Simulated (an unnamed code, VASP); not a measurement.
# Te2Pt: VASP beside the unnamed code, part 2 of 2

Wanted: the spread between two codes on one cell, functional and k mesh. The cell is taken from a series of runs on this material, whose earlier steps may have relaxed, scaled, displaced or heated it; both programs get it as it stands.

VASP 6.6.1 and the unnamed code.

So far: The structure; VASP: zone-centre phonons, LDA, pair 1.

## 3. The unnamed code: zone-centre phonons, LDA, pair 1

Level of this step: the unnamed code beside VASP: Kohn-Sham DFT, plane waves, LDA (unnamed code).

The unnamed code runs on its PAW soft_1 files.

The same cell, functional (in two slightly different forms) and mesh now go to the unnamed code, which takes its cutoff from its data sets.

File input.yaml:

```yaml
crystal:
  lattice:
    - [3.9768741803, 0.0, 0.0]
    - [-1.9884370901, 3.4440740678, 0.0]
    - [0.0, 0.0, 30.424]
  atoms:
    - { symbol: Pt, position: [0.0, 0.0, 0.328687878] }
    - { symbol: Te, position: [0.3333333333, 0.6666666667, 0.3731480934] }
    - { symbol: Te, position: [0.6666666667, 0.3333333333, 0.2842276626] }
  periodic: [true, true, false]
kpoints:
  mp_grid: { grid: [9, 9, 1] }
hamiltonian:
  xc: lda
  pseudopotentials: { kind: paw, paw: { folder: soft_1 }, xc_functional: pbe }
scf:
  occupations: { method: fixed }
output:
  eigenvalues: true
phonons:
  method: dfpt
```

The run is started by

```console
dft run input.yaml --threads 4 --pin off --max-ram 16384MiB --backend cpu --events-out ev --progress --plain --runs-dir out
```

Numbers of over 12 decimals in the logs are rounded to 6 here.

The log of the run:

```text
Warning: crystal.symmetry: narrowed to the stabiliser of the run's FFT grids — unitary ops 12 → 6. A phonons.method: dfpt run fills in the rows of the dynamical matrix that it does not solve by its symmetry operations, which is exact only for operations that map its FFT grids onto themselves: filled in by any other, the frequencies could depend on the order in which like atoms are typed, or, by more than the grids' own error, on where the crystal sits among the grids' points. Excluded: 6 operations. The run can therefore solve more perturbations, solve them on more k-points, or both, and cost more. [rest of the remark cut]
Engine: dft, aarch64-unknown-linux-gnu
Pseudopotentials: kind: paw
Pseudopotential: Pt, paw, valence charge 18, recommended cutoff 420 eV (normal), soft_1/Pt.paw
Pseudopotential: Te, paw, valence charge 16, recommended cutoff 420 eV (normal), soft_1/Te.paw
Functional definition: SPW92
  exchange = slater_x
  correlation = pw_c
Crystal: 3 atoms, lattice volume = 416.707 Å³
Basis set: ecut = 420 eV, 8213 PW (Γ), exchange–correlation on 54×54×432 points (8 copies of the dense FFT grid, shifted against one another)
Bands: 30, of which v1, the nominal top of the filled ones, is band 25 counted from 1 (24 counted from 0)
Symmetry: 12 space group operations
k-points: 25 of 81 (irreducible under 2 space group operations, time reversal used)
Non-local potential: Pt, projectors of the file, l = 0: 3, l = 1: 2, l = 2: 2, l = 3: 1
Non-local potential: Te, projectors of the file, l = 0: 2, l = 1: 2, l = 2: 2, l = 3: 1
PAW form: soft (Blöchl's): semilocal exchange-correlation on the pseudo side does not see the compensation charge
PAW frozen core: Pt, regenerated for the run's functional, and the local potential with it (the file was generated under x = pbe(κ = 0.804, μ = 0.219515), c = pbe(β = 0.066725))
PAW frozen core: Te, regenerated for the run's functional, and the local potential with it (the file was generated under x = pbe(κ = 0.804, μ = 0.219515), c = pbe(β = 0.066725))
PAW one-centre angular grid: Pt, 590 points (default); XC on 64 Gauss nodes
PAW one-centre angular grid: Te, 590 points (default); XC on 64 Gauss nodes
Initial density: superposition of atomic densities (neutral atoms: chi_scale 0, normalization atom)
Initial wavefunctions: pseudopotential atomic-orbital guess
Functional: x = slater, c = lda
SCF iter   1: F=—  HF=-25902.239985 eV  |F-HF|=—  |Δ(HF+E_count)|=         —  Δρ=2.53e-2  dr2=2.48e0  ethr=3.10e-3  ⟨swp⟩=7.2  Hψ=3523  notcnv=0  defer=74
preconditioner: auto → Resta (q_TF=auto, 1.916 Å⁻¹)  ε∞=2.0  [insulator: Δε(μ)=1.177 eV  Ē_g=8.594 eV  n_scr=48 (ndim 8)  ℏωp=8.5 eV  f_vac=0.774  ε∞_Penn≈2.0  vacuum switching on, ρ_ref=5.4e-3 e/Å³]
SCF iter   2: F=—  HF=-25902.006993 eV  |F-HF|=—  |Δ(HF+E_count)|=   2.33e-1  Δρ=1.40e-2  dr2=1.79e0  ethr=3.10e-3  ⟨swp⟩=4.0  Hψ=1960  notcnv=0  defer=75
SCF iter   3: F=—  HF=-25901.685480 eV  |F-HF|=—  |Δ(HF+E_count)|=   3.22e-1  Δρ=6.64e-3  dr2=9.36e-2  ethr=3.10e-3  ⟨swp⟩=3.1  Hψ=1357  notcnv=0  defer=75
SCF iter   4: F=—  HF=-25901.658157 eV  |F-HF|=—  |Δ(HF+E_count)|=   2.73e-2  Δρ=1.01e-3  dr2=2.35e-3  ethr=1.87e-4  ⟨swp⟩=3.2  Hψ=1368  notcnv=0  defer=75
SCF iter   5: F=—  HF=-25901.657987 eV  |F-HF|=—  |Δ(HF+E_count)|=   1.70e-4  Δρ=2.28e-4  dr2=1.39e-4  ethr=4.70e-6  ⟨swp⟩=3.2  Hψ=1719  notcnv=0  defer=75
SCF iter   6: F=—  HF=-25901.657980 eV  |F-HF|=—  |Δ(HF+E_count)|=   7.93e-6  Δρ=4.51e-5  dr2=1.41e-5  ethr=2.79e-7  ⟨swp⟩=4.2  Hψ=1913  notcnv=0  defer=75
SCF iter   7: F=—  HF=-25901.657976 eV  |F-HF|=—  |Δ(HF+E_count)|=   3.51e-6  Δρ=8.21e-6  dr2=3.09e-7  ethr=2.83e-8  ⟨swp⟩=2.6  Hψ=1101  notcnv=0  defer=75
SCF iter   8: F=—  HF=-25901.658086 eV  |F-HF|=—  |Δ(HF+E_count)|=   1.10e-4  Δρ=1.56e-6  dr2=1.26e-8  ethr=6.17e-10  ⟨swp⟩=3.6  Hψ=1769  notcnv=0  defer=75
SCF iter   9: F=—  HF=-25901.658086 eV  |F-HF|=—  |Δ(HF+E_count)|=   7.85e-9  Δρ=4.31e-7  dr2=7.35e-10  ethr=2.51e-11  ⟨swp⟩=3.0  Hψ=1507  notcnv=0  defer=75
SCF iter  10: F=-25901.658086 eV  HF=-25901.658086 eV  |F-HF|=1.31e-10  |Δ(HF+E_count)|=   1.38e-9  Δρ=8.06e-8  dr2=2.44e-11  ethr=1.00e-12  ⟨swp⟩=31.5  Hψ=8645  notcnv=0
SCF 1 converged in 10 iterations: F = -25901.658086 eV  dr2 = 2.44e-11
  greatest PAW one-centre occupation: 1.000 electrons in one spin orbital (limit 2), on the Pt atom at site 0 (counted from 0), in its partial waves of l = 0
DFPT response loops at Γ: preconditioner auto → none (the input reference at scf.mixing.eps_inf says where Resta's filter doesn't serve); β = 0.50; Broyden in place of MSR1
SCF converged after 10 iterations
Free energy (F): -25901.658086 eV
Harris-Foulkes:  -25901.658086 eV  (|F-HF|=1.31e-10)
Internal energy: -25901.658086 eV  (E = F + TS)
E sigma→0 (E₀):  -25901.658086 eV
Fermi energy:    -5.008165 eV
--- Per-component energies (eV) ---
  E_band       = -1609.328490
  E_kinetic    = 945.514401
  E_local      = -108111.772657  (includes V_loc(G=0)·N_el)
  E_nonlocal   = 353.224646
  E_hartree    = 53401.118359
  E_xc         = -475.639895
  E_vxc        = -477.081305  (∫ρ·V_xc dr)
  E_paw        = -18244.812475  (= ΣΔE_a)
  E_vpaw       = -1121.451526  (= ΣTr[D̂ρ^β])
  E_aug_tail   = 0.001215  (compensation charges beyond the density's cutoff)
  E_ewald      = 46228.887128
  E_core_change = 1.821192  (= ΣΔE_core)
  E_smearing   = -0.000000  (= −TS)
  E_closure    = 0.000000  (closes the sum)
  Σ components = -25901.658086   (vs F -25901.658086, Δ=0.00e0)
--- Band table (eV; the first three rows and the last of 25) ---
  k-point 0: bands = [... 21 lower, -6.8973, -5.6732, -5.0082, -5.0082, -2.5234, -2.5234, -1.0999 (-1.1001°), -0.9869, ... 1 higher]
  k-point 1: bands = [... 21 lower, -7.1621, -5.5029, -5.3811, -5.1358, -3.4085, -2.7187, -0.7160 (-0.7164°), -0.5354, ... 1 higher]
  k-point 2: bands = [... 21 lower, -7.7035, -6.1151, -5.6151, -5.2513, -4.2556, -2.8991, -0.8819 (-0.8819°), -0.1165, ... 1 higher]
  k-point 24: bands = [... 21 lower, -8.0475, -7.1284, -6.9011, -5.7088, -4.1920, -3.3237, -0.3483, 0.2353, ... 1 higher]
  ° read free of the cell's end (the report's vacuum.weakly_bound_levels)
--- Phonons (Γ-DFPT): 6 representative perturbations + reference, on 25 of 81 k-points (Σ response iterations 26) ---
  ASR residual: 2.162e-4 → 0.000e0 eV/Å²; symmetrization residual: 1.190e-4 eV/Å²
  The last average, over the group as it would stand without the narrowing to the FFT grids, took up to 5.745e-6 eV/Å² of the zone centre's force constants
  ASR residual per site (eV/Å²): 2.16e-4 4.74e-5 5.55e-5
  Γ frequencies (cm⁻¹): 0.00 0.00 0.00 133.14 133.14 157.91 180.55 180.55 183.43
  non-analytic LO–TO correction: not included (Born effective charges unavailable; polar crystals: no LO–TO splitting at Γ)
```

The job ended after 70 s (4 threads of Arm Neoverse V2, shared host; peak memory 1.4 GiB).

In the SCF lines HF is the Harris–Foulkes energy and dr2 the Hartree energy of the density residual, in eV; the loop may stop once dr2 is under the threshold and the program's other checks hold. Hψ counts applications of the Hamiltonian.

## 4. Differences

Known differences besides the potentials themselves: fixed occupations in the unnamed code, narrow Gaussian smearing in VASP; the unnamed code cuts the interaction across the vacuum, VASP repeats the sheet without a dipole correction; the data sets hold 50 valence electrons in the unnamed code (on its PAW soft_1 files) and 22 in VASP; the cutoff is 420 eV in the unnamed code and 500 eV in VASP; VASP's log shows a relativistic correction to its local exchange, the unnamed code's none. Total energies have different zeros and are not compared.

Both answers:

| quantity | unnamed code | VASP | difference |
| --- | --- | --- | --- |
| optical mode 1 to 2 (cm⁻¹) | 133.1 | 133.4 | -0.20 % |
| optical mode 3 (cm⁻¹) | 157.9 | 158.5 | -0.35 % |
| optical mode 4 to 5 (cm⁻¹) | 180.6 | 180.6 | -0.04 % |
| optical mode 6 (cm⁻¹) | 183.4 | 183.7 | -0.15 % |

Modes are paired by rising frequency, not by their patterns, so a pair may set unlike modes beside each other; they are those without the splitting of longitudinal modes. Where the cell holds vacuum, a pressure given here is an average over it and none of the material.

## 5. VASP: zone-centre phonons, LDA, pair 2

Second derivatives magnify differences that forces hide, and they need a tight electronic threshold.

File INCAR:

```
SYSTEM = Te2Pt
PREC = Accurate
ENCUT = 500
EDIFF = 1E-08
NELM = 120
ISMEAR = 0
SIGMA = 0.01
LREAL = .FALSE.
ALGO = Normal
GGA = PW92
NBANDS = 17
LASPH = .TRUE.
LORBIT = 11
LWAVE = .FALSE.
LCHARG = .FALSE.
ISIF = 2
IBRION = 8
GGA_COMPAT = .FALSE.
EFERMI = MIDGAP
NELMDL = -8
KPAR = 2
```

File POSCAR:

```
Te2Pt
1.0
    4.0162491722      0.0000000000      0.0000000000
   -2.0081245861      3.4099743245      0.0000000000
    0.0000000000      0.0000000000     30.4240000000
Pt Te
1 2
Direct
    0.0000000000      0.0000000000      0.3286878780
    0.3353503215      0.6707006430      0.3731542370
    0.6646496785      0.3292993570      0.2842215190
```

File KPOINTS:

```
Automatic mesh
0
Gamma
9 9 1
0 0 0
```

The projector-augmented-wave data sets are Pt and Te (LDA family, release 64).

The run is started by

```console
mpirun -np 2 vasp_std
```

The log of the run:

```text
[banner, memory and clock lines left out]
running    2 mpi-ranks, on    1 nodes
[...]
[... a notice as in an earlier step ...]

 LDA part: xc-table for (Slater(with rela. corr.)+PW92), standard interpolation
 POSCAR, INCAR and KPOINTS ok, starting setup
[...]
entering main loop
       N       E                     dE             d eps       ncg     rms          rms(c)
DAV:   1     0.161952888084E+03    0.16195E+03   -0.62265E+03   850   0.851E+02
DAV:   2     0.334723735989E+01   -0.15861E+03   -0.15022E+03  1385   0.147E+02
DAV:   3    -0.161575903740E+02   -0.19505E+02   -0.19350E+02  1066   0.638E+01
DAV:   4    -0.165226156229E+02   -0.36503E+00   -0.36460E+00  1295   0.105E+01
[...]
DAV:  30    -0.159462136831E+02   -0.30362E-07    0.28299E-10   838   0.423E-05    0.439E-05
DAV:  31    -0.159462136956E+02   -0.12550E-07    0.33263E-10   807   0.318E-05    0.277E-05
DAV:  32    -0.159462137016E+02   -0.59451E-08    0.34415E-10   825   0.180E-05
   1 F= -.15946214E+02 E0= -.15946214E+02  d E =0.000000E+00
[...]
RMM:   9    -0.425513694464E-01    0.85955E-07   -0.12316E-08  1547   0.174E-04    0.832E-05
RMM:  10    -0.425513363060E-01    0.33140E-07   -0.15741E-08  1547   0.598E-05    0.259E-05
RMM:  11    -0.425513383334E-01   -0.20274E-08   -0.33514E-09  1527   0.380E-05    0.491E-06
 first order change of Fermi-energy   0.80724E-01
 force on displaced ion       2 direction 2 :  -0.000  -7.609  -0.091
 Linear response progress:
  Degree of freedom:   6/  6
       N       E                     dE             d eps       ncg     rms          rms(c)
RMM:   1    -0.768790745449E-01   -0.76879E-01    0.29736E-02  1995   0.107E+00
RMM:   2    -0.758613993775E-01    0.10177E-02   -0.17915E-03  1400   0.232E-01    0.155E-01
RMM:   3    -0.756940279477E-01    0.16737E-03   -0.15487E-04  1450   0.648E-02    0.106E-01
RMM:   4    -0.755538399517E-01    0.14019E-03   -0.10360E-04  1532   0.454E-02    0.176E-02
[...]
RMM:  16    -0.755779910390E-01   -0.17676E-07   -0.23240E-07  1625   0.373E-05    0.493E-05
RMM:  17    -0.755780414373E-01   -0.50398E-07   -0.38607E-08  1663   0.414E-05    0.943E-06
RMM:  18    -0.755780497848E-01   -0.83475E-08   -0.20011E-08  1582   0.190E-05    0.132E-05
 first order change of Fermi-energy   0.32348E+00
 force on displaced ion       2 direction 3 :  -0.000  -0.090  -9.319
 Linear response finished
```

Parts of OUTCAR (step 5):

```text
  Total       -1.1151984     -0.2605519      0.0549855      0.0000000      0.0008213      0.0000000
  in kB       -4.2881962     -1.0018824      0.2114320      0.0000000      0.0031580      0.0000000
  external PRESSURE =      -1.6928822 kB  Pullay stress =       0.0000000 kB

 POSITION                                       TOTAL-FORCE (eV/Angst)
 -----------------------------------------------------------------------------------
      0.00000      0.00000     10.00000         0.000000      0.000000      0.000000
      0.00000      2.28707     11.35284         0.000000      0.000602      0.025991
      2.00812      1.12290      8.64716        -0.000000     -0.000602     -0.025991
 -----------------------------------------------------------------------------------
    total drift:                               -0.000000     -0.000000     -0.000001

[... 2 further parts left out ...]
```

## 6. The unnamed code: zone-centre phonons, LDA, pair 2

The same cell, functional (in two slightly different forms) and mesh now go to the unnamed code, which takes its cutoff from its data sets.

The cell is taken from a series of runs on this material, whose earlier steps may have relaxed, scaled, displaced or heated it; both programs get it as it stands.

input.yaml, the sections that differ from step 3:

```yaml
crystal:
  lattice:
    - [4.0162491722, 0.0, 0.0]
    - [-2.0081245861, 3.4099743245, 0.0]
    - [0.0, 0.0, 30.424]
  atoms:
    - { symbol: Pt, position: [0.0, 0.0, 0.328687878] }
    - { symbol: Te, position: [0.3353503215, 0.670700643, 0.373154237] }
    - { symbol: Te, position: [0.6646496785, 0.329299357, 0.284221519] }
  periodic: [true, true, false]
# kpoints, hamiltonian, scf, output, phonons: as in step 3
```

The run is started by

```console
dft run input.yaml --threads 4 --pin off --max-ram 16384MiB --backend cpu --events-out ev --progress --plain --runs-dir out
```

The log of the run:

```text
[...]
Crystal: 3 atoms, lattice volume = 416.666 Å³
Basis set: ecut = 420 eV, 8229 PW (Γ), exchange–correlation on 54×54×432 points (8 copies of the dense FFT grid, shifted against one another)
Bands: 30, of which v1, the nominal top of the filled ones, is band 25 counted from 1 (24 counted from 0)
Symmetry: 4 space group operations
[...]
k-point 24: bands = [... 21 lower, -8.0961, -7.0729, -6.9085, -5.7363, -4.1722, -3.3639, -0.2667, 0.2424, ... 1 higher]
  ° read free of the cell's end (the report's vacuum.weakly_bound_levels)
[...]
ASR residual: 1.990e-4 → 0.000e0 eV/Å²; symmetrization residual: 5.253e-5 eV/Å²
[...]
ASR residual per site (eV/Å²): 1.99e-4 3.44e-5 4.55e-5
  Γ frequencies (cm⁻¹): 0.00 0.00 0.00 131.82 134.25 157.93 178.90 180.68 184.57
[...]
[key lines of the parts left out:]
SCF converged after 10 iterations
Free energy (F): -25901.653911 eV
Fermi energy:    -4.925205 eV
```

Run time: 1.7 min. Hardware: 4 threads of Arm Neoverse V2, shared host; peak memory 1.4 GiB.

## 7. Differences

What differs besides the data sets and the points named for the pairs above, as far as they apply: the data sets hold 50 valence electrons in the unnamed code (on its PAW soft_1 files) and 22 in VASP. Total energies have different zeros and are not compared.

The two programs side by side:

```csv
quantity,unnamed code,VASP,difference
optical mode 1 (cm⁻¹),131.8,132.0,-0.16 %
optical mode 2 (cm⁻¹),134.2,134.4,-0.12 %
optical mode 3 (cm⁻¹),157.9,158.5,-0.35 %
optical mode 4 (cm⁻¹),178.9,179.0,-0.03 %
optical mode 5 (cm⁻¹),180.7,180.8,-0.08 %
optical mode 6 (cm⁻¹),184.6,184.8,-0.13 %
```

Modes are paired by rising frequency, not by their patterns, so a pair may set unlike modes beside each other; they are those without the splitting of longitudinal modes. Where the cell holds vacuum, a pressure given here is an average over it and none of the material.

## 8. Outcome

| Quantity | Value |
| --- | --- |
| r.m.s. difference of the optical zone-centre modes, each program's sorted by frequency (zone-centre phonons, LDA, pair 1) | 0.30 cm⁻¹ |
| r.m.s. difference of the optical zone-centre modes, each program's sorted by frequency (zone-centre phonons, LDA, pair 2) | 0.28 cm⁻¹ |

What this shows: The r.m.s. difference of the optical zone-centre modes, each program's sorted by frequency is 0.30 cm⁻¹ (zone-centre phonons, LDA, pair 1). The data sets hold unlike numbers of valence electrons (50 in the unnamed code and 22 in VASP), so part of the differences may come from the potentials. Such differences can come from data sets, numerical settings and the points named under the comparisons, not from the functional's error against experiment.

[Lines on the potential files, build, host, timing and source positions are cut from VASP's logs without a mark.]

[Logs are printed without paths, hosts, clocks, repeated set-up lines and the standing remarks that a program may print on its own settings, such as how far it seeks lower states.]

[Hosts, paths, dates, database ids (printed as entryN), source tags and the programs' standing remarks are cut or masked in the printed files.]

[VASP runs that did not converge can be left out without a line of their own.]
